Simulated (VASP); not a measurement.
Data:

```
CELL_PARAMETERS angstrom
      8.69681     0.00000     0.00000
     -4.34841     7.53166     0.00000
      0.00000     0.00000    29.32374
ATOMIC_POSITIONS crystal
  Cs 0.66667 0.33333 0.28811
  Cs 0.33333 0.66667 0.34865
  Cs 0.00000 0.00000 0.40919
  Cs 0.66667 0.33333 0.46973
  Cs 0.33333 0.66667 0.53027
  Cs 0.00000 0.00000 0.59081
  Cs 0.66667 0.33333 0.65135
  Cs 0.33333 0.66667 0.71189
```

Method: PBE GGA, VASP's PBE PAW potentials (set 64) (plane waves; VASP). Settings: PREC = Normal, 400 eV cut-off, 4×4×1 Γ-centred mesh, first-order Methfessel-Paxton smearing of 0.10 eV, potentials Cs_sv.

Unless said otherwise, spin-orbit coupling is left out, though it shifts the bands of the heavy elements here.

What does the run give for the energy per atom (σ→0), band gap (on the k-mesh) with the smallest direct gap where there is one?

```
Property                                                     Value
------------------------  ----------------------------------------
band gap (on the k-mesh)  none (metal, semimetal or under 0.01 eV)
energy per atom (σ→0)                               -0.766 eV/atom
```

The absolute energy has meaning only against runs of the same code, potentials and settings.

The cell is a thin slab with vacuum, built from Cs (bcc): (111) face.
